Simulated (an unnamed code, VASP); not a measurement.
## Cross-check of Ga27N27O (start site: O_i (void)) between VASP and the unnamed code

Wanted: the spread between two codes on one cell, functional and k mesh. Of the first pair: The structure shown is the start of the unnamed-code relaxation below; VASP solves that cell, so the two are compared at the walk's first step.

Program: the unnamed code. Level of theory: plane waves, with VASP 6.6.1 beside it; r2SCAN. Results are calculated unless marked as measured.

## Step 1: The starting structure

The cell holds 55 atoms: 27 Ga, 27 N and 1 O. Its edges and angles: a = 9.542 Å, b = 9.542 Å, c = 9.542 Å, α = 60.0°, β = 60.0°, γ = 60.0°. It derives from GaN (GaN (F-43m)). Nearest the centre at fractional (0.250, 0.250, 0.917): O55 at 0.05 Å, Ga4 at 1.93 Å, Ga13 at 1.93 Å, Ga15 at 1.95 Å, Ga10 at 1.97 Å, N33 at 2.21 Å, N42 at 2.21 Å, N39 at 2.22 Å. The cell carries charge −2.

Structure file:

```
Ga N O
1.0
     0.00000    6.74729    6.74729
     6.74729    0.00000    6.74729
     6.74729    6.74729    0.00000
Ga N O
27 27 1
Direct
  0.99866 0.99581 0.00595
  0.99693 0.99619 0.33485
  0.99845 0.00637 0.66382
  0.00299 0.33769 0.99629
  0.00513 0.33266 0.32808
  0.00060 0.33642 0.66045
  0.99597 0.67270 0.99863
  0.00210 0.66609 0.32762
  0.99420 0.66987 0.66992
  0.33269 0.99714 0.99727
  0.33401 0.00569 0.32922
  0.32848 0.99892 0.67214
  0.33108 0.32850 0.00437
  0.33815 0.32775 0.33407
  0.32754 0.33778 0.66676
  0.33131 0.67204 0.00119
  0.33401 0.66929 0.33627
  0.33318 0.66303 0.66441
  0.66664 0.00369 0.99401
  0.66263 0.99787 0.33366
  0.66468 0.00128 0.66207
  0.66642 0.33939 0.99630
  0.67182 0.33008 0.33520
  0.66589 0.33001 0.67289
  0.66291 0.66334 0.00505
  0.66755 0.67103 0.32744
  0.66599 0.66274 0.67274
  0.07781 0.08559 0.08761
  0.08718 0.07875 0.41397
  0.07999 0.08795 0.75265
  0.08914 0.41631 0.08236
  0.08253 0.42290 0.41335
  0.08351 0.41528 0.75571
  0.07724 0.75128 0.08422
  0.07868 0.75415 0.41409
  0.07706 0.75149 0.75337
  0.42290 0.08181 0.07983
  0.42175 0.08306 0.41723
  0.41157 0.08860 0.74914
  0.41613 0.41427 0.08952
  0.41104 0.41621 0.42121
  0.41309 0.41510 0.74894
  0.41517 0.75580 0.08339
  0.42008 0.75377 0.41432
  0.42150 0.75233 0.74689
  0.74829 0.08195 0.08011
  0.75339 0.08723 0.41212
  0.74514 0.08464 0.75519
  0.75202 0.41263 0.08032
  0.74489 0.41570 0.41753
  0.75617 0.41313 0.74800
  0.74749 0.75618 0.08285
  0.75368 0.75367 0.41366
  0.74548 0.74724 0.75319
  0.25612 0.24717 0.91643
```

## Step 2: unnamed code: relaxation, r2SCAN

The unnamed code runs on its PAW soft_1 files.

The two programs are compared at the cell with which this relaxation starts, whose forces are those of its first step.

The input, input.yaml:

```yaml
crystal:
  lattice:
    - [0.0, 6.74729083, 6.74729083]
    - [6.74729083, 0.0, 6.74729083]
    - [6.74729083, 6.74729083, 0.0]
  atoms:
    - { symbol: Ga, position: [0.0, 0.0, 0.0] }
    - { symbol: "N", position: [0.08333333, 0.08333333, 0.08333333] }
    - { symbol: Ga, position: [0.0, 0.0, 0.33333333] }
    - { symbol: "N", position: [0.08333333, 0.08333333, 0.41666667] }
    - { symbol: Ga, position: [0.0, 0.0, 0.66666667] }
    - { symbol: "N", position: [0.08333333, 0.08333333, 0.75] }
    - { symbol: Ga, position: [0.0, 0.33333333, 0.0] }
    - { symbol: "N", position: [0.08333333, 0.41666667, 0.08333333] }
    - { symbol: Ga, position: [0.0, 0.33333333, 0.33333333] }
    - { symbol: "N", position: [0.08333333, 0.41666667, 0.41666667] }
    - { symbol: Ga, position: [0.0, 0.33333333, 0.66666667] }
    - { symbol: "N", position: [0.08333333, 0.41666667, 0.75] }
    - { symbol: Ga, position: [0.0, 0.66666667, 0.0] }
    - { symbol: "N", position: [0.08333333, 0.75, 0.08333333] }
    - { symbol: Ga, position: [0.0, 0.66666667, 0.33333333] }
    - { symbol: "N", position: [0.08333333, 0.75, 0.41666667] }
    - { symbol: Ga, position: [0.0, 0.66666667, 0.66666667] }
    - { symbol: "N", position: [0.08333333, 0.75, 0.75] }
    - { symbol: Ga, position: [0.33333333, 0.0, 0.0] }
    - { symbol: "N", position: [0.41666667, 0.08333333, 0.08333333] }
    - { symbol: Ga, position: [0.33333333, 0.0, 0.33333333] }
    - { symbol: "N", position: [0.41666667, 0.08333333, 0.41666667] }
    - { symbol: Ga, position: [0.33333333, 0.0, 0.66666667] }
    - { symbol: "N", position: [0.41666667, 0.08333333, 0.75] }
    - { symbol: Ga, position: [0.33333333, 0.33333333, 0.0] }
    - { symbol: "N", position: [0.41666667, 0.41666667, 0.08333333] }
    - { symbol: Ga, position: [0.33333333, 0.33333333, 0.33333333] }
    - { symbol: "N", position: [0.41666667, 0.41666667, 0.41666667] }
    - { symbol: Ga, position: [0.33333333, 0.33333333, 0.66666667] }
    - { symbol: "N", position: [0.41666667, 0.41666667, 0.75] }
    - { symbol: Ga, position: [0.33333333, 0.66666667, 0.0] }
    - { symbol: "N", position: [0.41666667, 0.75, 0.08333333] }
    - { symbol: Ga, position: [0.33333333, 0.66666667, 0.33333333] }
    - { symbol: "N", position: [0.41666667, 0.75, 0.41666667] }
    - { symbol: Ga, position: [0.33333333, 0.66666667, 0.66666667] }
    - { symbol: "N", position: [0.41666667, 0.75, 0.75] }
    - { symbol: Ga, position: [0.66666667, 0.0, 0.0] }
    - { symbol: "N", position: [0.75, 0.08333333, 0.08333333] }
    - { symbol: Ga, position: [0.66666667, 0.0, 0.33333333] }
    - { symbol: "N", position: [0.75, 0.08333333, 0.41666667] }
    - { symbol: Ga, position: [0.66666667, 0.0, 0.66666667] }
    - { symbol: "N", position: [0.75, 0.08333333, 0.75] }
    - { symbol: Ga, position: [0.66666667, 0.33333333, 0.0] }
    - { symbol: "N", position: [0.75, 0.41666667, 0.08333333] }
    - { symbol: Ga, position: [0.66666667, 0.33333333, 0.33333333] }
    - { symbol: "N", position: [0.75, 0.41666667, 0.41666667] }
    - { symbol: Ga, position: [0.66666667, 0.33333333, 0.66666667] }
    - { symbol: "N", position: [0.75, 0.41666667, 0.75] }
    - { symbol: Ga, position: [0.66666667, 0.66666667, 0.0] }
    - { symbol: "N", position: [0.75, 0.75, 0.08333333] }
    - { symbol: Ga, position: [0.66666667, 0.66666667, 0.33333333] }
    - { symbol: "N", position: [0.75, 0.75, 0.41666667] }
    - { symbol: Ga, position: [0.66666667, 0.66666667, 0.66666667] }
    - { symbol: "N", position: [0.75, 0.75, 0.75] }
    - { symbol: O, position: [0.25, 0.25, 0.916667] }
  host:
    repeats: [3, 3, 3]
    atoms:
      - { symbol: Ga, position: [0.0, 0.0, 0.0] }
      - { symbol: "N", position: [0.25, 0.25, 0.25] }
total_charge: -2
basis:
  ecutwfc: 500
  xc_grid: 2
hamiltonian:
  xc: r2scan
  pseudopotentials: { kind: paw, paw: { folder: soft_1 } }
kpoints:
  mp_grid: { grid: [2, 2, 2], shift: [0.5, 0.5, 0.5] }
scf:
  occupations: { method: fixed }
  max_iter: 100
output:
  forces: true
  charged_corrections:
    epsilon: 6.0
    static_epsilon: 10.56
    defect_position: [0.25, 0.25, 0.916667]
relax:
  f_tol: 0.02
  max_steps: 80
  random_displacement: { amplitude: 0.05, seed: 8834 }
checkpoint:
  write: "../qm2.relax.run"
  compress: false
  write_wavefunctions: true
  write_every: 100000
```

Launch:

```sh
> dft run input.yaml --threads 4 --pin off --max-ram 7536MiB --backend cpu --events-out ev --progress --plain --runs-dir out
```

Numbers of over 12 decimals in the logs are rounded to 6 here.

What it wrote:

```text
Engine: dft, aarch64-unknown-linux-gnu
Pseudopotentials: kind: paw
Pseudopotential: Ga, paw, valence charge 13, recommended cutoff 500 eV (meta_gga), soft_1/Ga.paw
Pseudopotential: N, paw, valence charge 5, recommended cutoff 500 eV (meta_gga), soft_1/N.paw
Pseudopotential: O, paw, valence charge 6, recommended cutoff 500 eV (meta_gga), soft_1/O.paw
Functional definition: r2SCAN
  parameter k0 = 0.174
  parameter k1 = 0.065
  parameter a1 = 4.9479
  exchange = r2scan_x(k0 = k0, k1 = k1, a1 = a1)
  correlation = r2scan_c
Crystal: 55 atoms, lattice volume = 614.353 Å³
Basis set: ecut = 500 eV, 15593 PW (Γ), exchange–correlation on 144×144×144 points (8 copies of the dense FFT grid, shifted against one another)
Bands: 302, of which v1, the nominal top of the filled ones, is band 247 counted from 1 (246 counted from 0)
Symmetry: 1 space group operations
k-points: 4 of 8 (time reversal used)
Non-local potential: Ga, projectors of the file, l = 0: 2, l = 1: 2, l = 2: 3, l = 3: 1
Non-local potential: N, projectors of the file, l = 0: 2, l = 1: 2, l = 2: 1
Non-local potential: O, projectors of the file, l = 0: 2, l = 1: 2, l = 2: 1
PAW form: soft (Blöchl's): semilocal exchange-correlation on the pseudo side does not see the compensation charge
PAW frozen core: Ga, regenerated for the run's functional (the file was generated under x = pbe(κ = 0.804, μ = 0.219515), c = pbe(β = 0.066725))
PAW frozen core: N, regenerated for the run's functional (the file was generated under x = pbe(κ = 0.804, μ = 0.219515), c = pbe(β = 0.066725))
PAW frozen core: O, regenerated for the run's functional (the file was generated under x = pbe(κ = 0.804, μ = 0.219515), c = pbe(β = 0.066725))
PAW one-centre angular grid: Ga, 590 points (default); XC on 160 Gauss nodes
PAW one-centre angular grid: N, 302 points (default); XC on 160 Gauss nodes
PAW one-centre angular grid: O, 302 points (default); XC on 160 Gauss nodes
Initial density: superposition of atomic densities (chi_scale 0.1, normalization cell, long waves kept (reshape's long-wave potential 0.40 eV rms))
Initial wavefunctions: pseudopotential atomic-orbital guess
Functional: x = r2scan, c = r2scan; τ floored in thin density (d = 2e-4 eV/Å³)
SCF iter   1: F=—  HF=-113309.116020 eV  |F-HF|=—  |Δ(HF+E_count)|=         —  Δρ=1.07e-1  dr2=6.27e1  dr2_τ=8.09e0  ethr=3.10e-3  ⟨swp⟩=4.0  Hψ=3226  notcnv=0  defer=211
preconditioner: auto → Resta (q_TF=auto, 2.631 Å⁻¹)  ε∞=4.6  [insulator: Δε(μ)=0.137 eV  Ē_g=17.468 eV  n_scr=168 (ndim 8)  ℏωp=33.3 eV  f_vac=0.000  ε∞_Penn≈4.6]
SCF iter   2: F=—  HF=-113298.088523 eV  |F-HF|=—  |Δ(HF+E_count)|=    1.10e1  Δρ=4.95e-2  dr2=8.58e0  dr2_τ=1.01e0  ethr=3.10e-3  ⟨swp⟩=3.0  Hψ=2329  notcnv=0  defer=210
SCF iter   3: F=—  HF=-113299.609108 eV  |F-HF|=—  |Δ(HF+E_count)|=    1.52e0  Δρ=1.84e-2  dr2=1.51e0  dr2_τ=1.18e-1  ethr=1.74e-3  ⟨swp⟩=2.0  Hψ=2322  notcnv=0  defer=206
SCF iter   4: F=—  HF=-113299.653958 eV  |F-HF|=—  |Δ(HF+E_count)|=   4.48e-2  Δρ=6.87e-3  dr2=2.74e-1  dr2_τ=3.28e-2  ethr=3.05e-4  ⟨swp⟩=2.0  Hψ=2004  notcnv=0  defer=211
SCF iter   5: F=—  HF=-113299.609112 eV  |F-HF|=—  |Δ(HF+E_count)|=   4.48e-2  Δρ=2.35e-3  dr2=1.97e-2  dr2_τ=1.11e-3  ethr=5.55e-5  ⟨swp⟩=2.0  Hψ=2320  notcnv=0  defer=211
SCF iter   6: F=—  HF=-113299.623352 eV  |F-HF|=—  |Δ(HF+E_count)|=   1.42e-2  Δρ=6.60e-4  dr2=3.08e-3  dr2_τ=3.22e-4  ethr=3.98e-6  ⟨swp⟩=2.0  Hψ=2005  notcnv=0  defer=212
SCF iter   7: F=—  HF=-113299.622926 eV  |F-HF|=—  |Δ(HF+E_count)|=   4.26e-4  Δρ=1.98e-4  dr2=2.80e-4  dr2_τ=3.41e-5  ethr=6.24e-7  ⟨swp⟩=2.0  Hψ=2030  notcnv=0  defer=211
SCF iter   8: F=—  HF=-113299.622949 eV  |F-HF|=—  |Δ(HF+E_count)|=   2.35e-5  Δρ=4.62e-5  dr2=8.30e-6  dr2_τ=4.18e-7  ethr=2.02e-9  ⟨swp⟩=3.0  Hψ=4209  notcnv=0
SCF iter   9: F=-113299.622956 eV  HF=-113299.622963 eV  |F-HF|=7.02e-6  |Δ(HF+E_count)|=   1.35e-5  Δρ=3.11e-5  dr2=4.46e-6  dr2_τ=2.88e-7  ethr=1.68e-9  ⟨swp⟩=4.0  Hψ=4048  notcnv=0
SCF 1 converged in 9 iterations: F = -113299.622956 eV  dr2 = 4.46e-6
  greatest PAW one-centre occupation: 0.996 electrons in one spin orbital (limit 2), on the Ga atom at site 24 (counted from 0), in its partial waves of l = 2
relax step   1: F+E_penalty+E_count = -113299.62295555 eV  Δ(F+E_penalty+E_count) = +0.000e0 eV  max|allowed force component| = 5.609e0 eV/Å  Δτ_max = 0.0000 Å  (9 SCF iters, dr2 threshold 1.00e-5 eV, accepted)
Initial density: handed on by an earlier stage of this run
Initial wavefunctions: those handed on with the density
iter 1 solved again at ethr=1.16e-4 eV; its pass at ethr=3.10e-3 eV (dr2=5.73e-1 eV) is discarded
SCF iter   1: F=—  HF=-113302.753766 eV  |F-HF|=—  |Δ(HF+E_count)|=         —  Δρ=1.39e-2  dr2=5.74e-1  dr2_τ=2.64e0  ethr=1.16e-4  ⟨swp⟩=1.0  Hψ=4295  notcnv=0  defer=206
[...]
k-point 3: bands = [... 243 lower, 9.4086, 9.8723, 10.1096, 10.1451, 13.4281, 13.8198, 14.0154, 14.5692, ... 51 higher]
--- Relaxed structure (5 steps of the walk, 5 accepted, 0 SCFs on fresh bases) ---
  F+E_penalty+E_count = -113303.83630857 eV   max|allowed force component| = 1.259e-3 eV/Å
  atoms:
    - { symbol: Ga, position: [-0.0021896, -0.000942775, 0.00138223] }
    - { symbol: N, position: [0.070381, 0.071616, 0.095574] }
    - { symbol: Ga, position: [-0.00219881, -0.000949849, 0.334883] }
    - { symbol: N, position: [0.082610, 0.083852, 0.416983] }
    - { symbol: Ga, position: [-0.000561327, 0.00068185, 0.666505] }
    - { symbol: N, position: [0.082616, 0.083859, 0.749684] }
    - { symbol: Ga, position: [0.010174, 0.330442, -0.00373165] }
    - { symbol: N, position: [0.070382, 0.429752, 0.095584] }
    - { symbol: Ga, position: [-0.0021965, 0.335562, 0.334896] }
    - { symbol: N, position: [0.083215, 0.417034, 0.416448] }
    - { symbol: Ga, position: [-0.00219095, 0.335560, 0.664883] }
    - { symbol: N, position: [0.070378, 0.429752, 0.737442] }
    - { symbol: Ga, position: [-0.00219451, 0.669066, 0.00138627] }
    - { symbol: N, position: [0.083216, 0.750621, 0.082858] }
    - { symbol: Ga, position: [0.000864516, 0.666871, 0.332692] }
    - { symbol: N, position: [0.083218, 0.750615, 0.416438] }
    - { symbol: Ga, position: [-0.00219989, 0.669060, 0.664873] }
    - { symbol: N, position: [0.082608, 0.751157, 0.749679] }
    - { symbol: Ga, position: [0.329199, 0.011417, -0.00373516] }
    - { symbol: N, position: [0.428512, 0.071621, 0.095576] }
    - { symbol: Ga, position: [0.334316, -0.000949415, 0.334890] }
    - { symbol: N, position: [0.415787, 0.084463, 0.416445] }
    - { symbol: Ga, position: [0.334313, -0.000942376, 0.664881] }
    - { symbol: N, position: [0.428507, 0.071621, 0.737446] }
    - { symbol: Ga, position: [0.329192, 0.330431, -0.00374048] }
    - { symbol: N, position: [0.415693, 0.416936, 0.082765] }
    - { symbol: Ga, position: [0.333301, 0.334550, 0.332639] }
    - { symbol: N, position: [0.415706, 0.416953, 0.417712] }
    - { symbol: Ga, position: [0.329198, 0.330444, 0.677242] }
    - { symbol: N, position: [0.428514, 0.429753, 0.737451] }
    - { symbol: Ga, position: [0.333302, 0.666813, 0.000373505] }
    - { symbol: N, position: [0.415706, 0.751888, 0.082776] }
    - { symbol: Ga, position: [0.333303, 0.666816, 0.332638] }
    - { symbol: N, position: [0.415790, 0.750617, 0.416443] }
    - { symbol: Ga, position: [0.334315, 0.669066, 0.664874] }
    - { symbol: N, position: [0.415785, 0.750622, 0.750287] }
    - { symbol: Ga, position: [0.667827, -0.000952075, 0.00138377] }
    - { symbol: N, position: [0.749377, 0.084462, 0.082858] }
    - { symbol: Ga, position: [0.665619, 0.00211584, 0.332691] }
    - { symbol: N, position: [0.749368, 0.084467, 0.416435] }
    - { symbol: Ga, position: [0.667817, -0.000952342, 0.664870] }
    - { symbol: N, position: [0.749916, 0.083852, 0.749677] }
    - { symbol: Ga, position: [0.665567, 0.334550, 0.000374315] }
    - { symbol: N, position: [0.750645, 0.416951, 0.082776] }
    - { symbol: Ga, position: [0.665567, 0.334554, 0.332638] }
    - { symbol: N, position: [0.749372, 0.417039, 0.416441] }
    - { symbol: Ga, position: [0.667827, 0.335561, 0.664872] }
    - { symbol: N, position: [0.749375, 0.417035, 0.750288] }
    - { symbol: Ga, position: [0.665567, 0.666814, 0.000376382] }
    - { symbol: N, position: [0.749374, 0.750615, 0.082862] }
    - { symbol: Ga, position: [0.665624, 0.666876, 0.332697] }
    - { symbol: N, position: [0.749436, 0.750686, 0.416508] }
    - { symbol: Ga, position: [0.665617, 0.666871, 0.667938] }
    - { symbol: N, position: [0.749367, 0.750613, 0.750291] }
    - { symbol: O, position: [0.249435, 0.250684, 0.916503] }
```

The job ended after 8.6 min (4 threads of Arm Neoverse N1, shared host; peak memory 5.3 GiB).

In the SCF lines HF is the Harris–Foulkes energy and dr2 the Hartree energy of the density residual, in eV; the loop may stop once dr2 is under the threshold and the program's other checks hold. Hψ counts applications of the Hamiltonian.

[end of part 1 of 2]

[Lines on the potential files, build, host, timing and source positions are cut from VASP's logs without a mark.]

[Logs are printed without paths, hosts, clocks, repeated set-up lines and the standing remarks that a program may print on its own settings, such as how far it seeks lower states.]

[Hosts, paths, dates, database ids (printed as entryN), source tags and the programs' standing remarks are cut or masked in the printed files.]

[VASP runs that did not converge can be left out without a line of their own.]
